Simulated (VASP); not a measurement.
Level of theory: PBEsol GGA, VASP's PBE PAW potentials (set 64) (plane waves; VASP).

Input for VASP

### POSCAR
```
Si2N2O
1
    4.4664876612    -2.7622574283     0.0000000000
    4.4664876612     2.7622574283     0.0000000000
    0.0000000000     0.0000000000     4.8698489248
Si N O
4 4 2
Direct
  0.3273963547   0.0266096114   0.7291641187
  0.6726036453   0.9733903886   0.2291641187
  0.9733903886   0.6726036453   0.7291641187
  0.0266096114   0.3273963547   0.2291641187
  0.3429056238   0.0956767559   0.3846104971
  0.6570943762   0.9043232441   0.8846104971
  0.9043232441   0.6570943762   0.3846104971
  0.0956767559   0.3429056238   0.8846104971
  0.2093262986   0.7906737014   0.7797207683
  0.7906737014   0.2093262986   0.2797207683
```

**INCAR**
```
ALGO  =  Normal   # blocked Davidson
LREAL  =  .False.
ISIF  =  2
GGA  =  PS
PREC  =  Accurate
ENCUT  =  520
LCHARG  =  .False.
LASPH  =  .True.
NELM  =  100
LCALCPOL  =  .True.
EDIFF  =  1E-7   # SCF stop (eV)
SIGMA  =  0.01   # width (eV)
LWAVE  =  .False.
DIPOL  =  0.123 0.137 0.151
SYSTEM  =  Si2N2O
ISMEAR  =  0   # Gaussian
```

### KPOINTS
```
K-points
0
Gamma
  5 5 5
0 0 0
```

POTCAR, in this order: Si N O (PBE.64 set). Program: vasp_std.

Output of the run:

OUTCAR:
```
 ion  position               nearest neighbor table
   1  0.327  0.027  0.729-   9 1.63   5 1.73   6 1.73   8 1.73   4 2.95   4 2.95   2 2.97   2 2.97
                             3 3.05   3 3.05
   2  0.673  0.973  0.229-  10 1.63   6 1.73   5 1.73   7 1.73   3 2.95   3 2.95   1 2.97   1 2.97
                             4 3.05   4 3.05
   3  0.973  0.673  0.729-   9 1.63   7 1.73   8 1.73   6 1.73   2 2.95   2 2.95   4 2.97   4 2.97
                             1 3.05   1 3.05
   4  0.027  0.327  0.229-  10 1.63   8 1.73   7 1.73   5 1.73   1 2.95   1 2.95   3 2.97   3 2.97
                             2 3.05   2 3.05
   5  0.343  0.096  0.385-   1 1.73   2 1.73   4 1.73
   6  0.657  0.904  0.885-   2 1.73   1 1.73   3 1.73
   7  0.904  0.657  0.385-   3 1.73   4 1.73   2 1.73
   8  0.096  0.343  0.885-   4 1.73   3 1.73   1 1.73
   9  0.209  0.791  0.780-   1 1.63   3 1.63
  10  0.791  0.209  0.280-   2 1.63   4 1.63
  LATTYP: Found a base centered orthorhombic cell.
 ALAT       =     5.5245148566
 B/A-ratio  =     1.6169700968
 C/A-ratio  =     0.8814980231
 Subroutine PRICEL returns:
 Original cell was already a primitive cell.
 Subroutine GETGRP returns: Found  4 space group operations
The static configuration has the point symmetry C_1h.
 The point group associated with its full space group is C_2v.
The dynamic configuration has the point symmetry C_1h.
 Subroutine INISYM returns: Found  4 space group operations
 Subroutine IBZKPT returns following result:
 Found     27 irreducible k-points:

 Following reciprocal coordinates:
            Coordinates               Weight
  0.000000  0.000000  0.000000      1.000000
  0.200000 -0.000000  0.000000      4.000000
  0.400000  0.000000  0.000000      4.000000
  0.200000  0.200000  0.000000      2.000000
  0.400000  0.200000  0.000000      4.000000
 -0.400000  0.200000  0.000000      4.000000
 -0.200000  0.200000  0.000000      2.000000
  0.400000  0.400000  0.000000      2.000000
 -0.400000  0.400000  0.000000      2.000000
...
```

OSZICAR:
```
       N       E                     dE             d eps       ncg     rms          rms(c)
DAV:   1     0.264563230472E+03    0.26456E+03   -0.24397E+04  1620   0.147E+03
DAV:   2    -0.759103495109E+02   -0.34047E+03   -0.33108E+03  2194   0.314E+02
DAV:   3    -0.957686449869E+02   -0.19858E+02   -0.19781E+02  1944   0.848E+01
DAV:   4    -0.961063334499E+02   -0.33769E+00   -0.33686E+00  2008   0.117E+01
DAV:   5    -0.961140810982E+02   -0.77476E-02   -0.77449E-02  1856   0.174E+00    0.249E+01
DAV:   6    -0.853146423304E+02    0.10799E+02   -0.44156E+01  1878   0.332E+01    0.116E+01
DAV:   7    -0.851609633476E+02    0.15368E+00   -0.16265E+00  2152   0.698E+00    0.512E+00
DAV:   8    -0.850978482602E+02    0.63115E-01   -0.89874E-02  1902   0.207E+00    0.165E+00
DAV:   9    -0.850954660353E+02    0.23822E-02   -0.20065E-02  1944   0.968E-01    0.302E-01
DAV:  10    -0.850970755933E+02   -0.16096E-02   -0.30352E-03  2100   0.367E-01    0.144E-01
DAV:  11    -0.850976785853E+02   -0.60299E-03   -0.63789E-04  1944   0.162E-01    0.450E-02
DAV:  12    -0.850977846414E+02   -0.10606E-03   -0.24926E-04  2186   0.936E-02    0.114E-02
DAV:  13    -0.850978029769E+02   -0.18336E-04   -0.51749E-05  2002   0.562E-02    0.109E-02
DAV:  14    -0.850978035596E+02   -0.58268E-06   -0.13191E-05  1944   0.264E-02    0.359E-03
DAV:  15    -0.850978038062E+02   -0.24661E-06   -0.48470E-06  1968   0.137E-02    0.307E-03
DAV:  16    -0.850978037370E+02    0.69198E-07   -0.76084E-07  1944   0.582E-03
   1 F= -.85097804E+02 E0= -.85097804E+02  d E =-.573139E-46
```

**OUTCAR**
```
------------------------ aborting loop because EDIFF is reached ----------------------------------------
  FORCE on cell =-STRESS in cart. coord.  units (eV):
  Direction    XX          YY          ZZ          XY          YZ          ZX
  --------------------------------------------------------------------------------------
  Total       -0.0212224      0.0219243      0.0576687      0.0000000      0.0000000      0.0000000
  in kB       -0.2829628      0.2923218      0.7689090      0.0000000      0.0000000      0.0000000
  external PRESSURE =       0.2594226 kB  Pullay stress =       0.0000000 kB
  volume of cell :      120.16
      direct lattice vectors                 reciprocal lattice vectors
     4.466487661 -2.762257428  0.000000000     0.111944785 -0.181011369  0.000000000
     4.466487661  2.762257428  0.000000000     0.111944785  0.181011369  0.000000000
     0.000000000  0.000000000  4.869848925     0.000000000  0.000000000  0.205345179
 POSITION                                       TOTAL-FORCE (eV/Angst)
 -----------------------------------------------------------------------------------
      1.58116     -0.83085      3.55092        -0.007056     -0.006060     -0.000855
      7.35181      0.83085      1.11599         0.007056      0.006060     -0.000855
      7.35181     -0.83085      3.55092         0.007056     -0.006060     -0.000855
      1.58116      0.83085      1.11599        -0.007056      0.006060     -0.000855
      1.95892     -0.68291      1.87300        -0.006712     -0.000595     -0.006487
      6.97405      0.68291      4.30792         0.006712      0.000595     -0.006487
      6.97405     -0.68291      1.87300         0.006712     -0.000595     -0.006487
      1.95892      0.68291      4.30792        -0.006712      0.000595     -0.006487
      4.46649      1.60583      3.79712        -0.000000     -0.003222      0.014686
      4.46649     -1.60583      1.36220        -0.000000      0.003222      0.014686
 -----------------------------------------------------------------------------------
    total drift:                                0.000000      0.000000      0.001195
  FREE ENERGIE OF THE ION-ELECTRON SYSTEM (eV)
  ---------------------------------------------------
  free  energy   TOTEN  =       -85.0978037370 eV

  energy  without entropy=      -85.0978037370  energy(sigma->0) =      -85.09780374

            Ionic dipole moment: p[ion]=(   -55.74177    -1.85624   -22.07266 ) |e| Angst

 Total electronic dipole moment: p[elc]=(     0.00000    -0.00000    -3.72528 ) |e| Angst
```
(Selected blocks of OUTCAR.)

File OUTCAR:
```
 val. band max:        3.8803532620   @ k =   0.0000   0.0000   0.0000

 cond. band min:       8.8040394835   @ k =   0.0000   0.0000   0.0000


 Fermi energy:         3.9785722478

 k-point     1 :       0.0000    0.0000    0.0000
  band No.  band energies     occupation
      1     -15.4050      2.00000
      2     -14.8978      2.00000
      3     -12.2967      2.00000
      4     -10.5729      2.00000
      5     -10.3947      2.00000
      6     -10.3181      2.00000
      7      -5.2574      2.00000
      8      -4.9350      2.00000
      9      -4.4461      2.00000
     10      -2.2858      2.00000
     11      -1.7256      2.00000
     12      -1.6790      2.00000
     13      -1.3474      2.00000
     14      -0.5718      2.00000
     15      -0.1925      2.00000
     16       0.5000      2.00000
     17       0.8380      2.00000
     18       1.6489      2.00000
     19       1.8255      2.00000
     20       2.1532      2.00000
     21       2.1658      2.00000
     22       2.7907      2.00000
     23       3.0345      2.00000
     24       3.8804      2.00000
     25       8.8040      0.00000
     26      10.1755      0.00000
     27      10.2665      0.00000
     28      11.0627      0.00000
     29      11.6467      0.00000
     30      12.2357      0.00000

 k-point     2 :       0.2000   -0.0000    0.0000
  band No.  band energies     occupation
      1     -15.3493      2.00000
      2     -14.9044      2.00000
      3     -12.2792      2.00000
      4     -11.1731      2.00000
      5     -10.2656      2.00000
      6     -10.0179      2.00000
      7      -5.3073      2.00000
      8      -4.6556      2.00000
      9      -4.1000      2.00000
     10      -2.3989      2.00000
     11      -1.8406      2.00000
     12      -1.7159      2.00000
     13      -1.4090      2.00000
     14      -0.2546      2.00000
     15      -0.1595      2.00000
     16       0.3803      2.00000
     17       0.8431      2.00000
     18       1.3985      2.00000
...
```

The structure comes from a computed database's Si2N2O entry (Cmc2_1), a phase known from measurement. It was relaxed first.
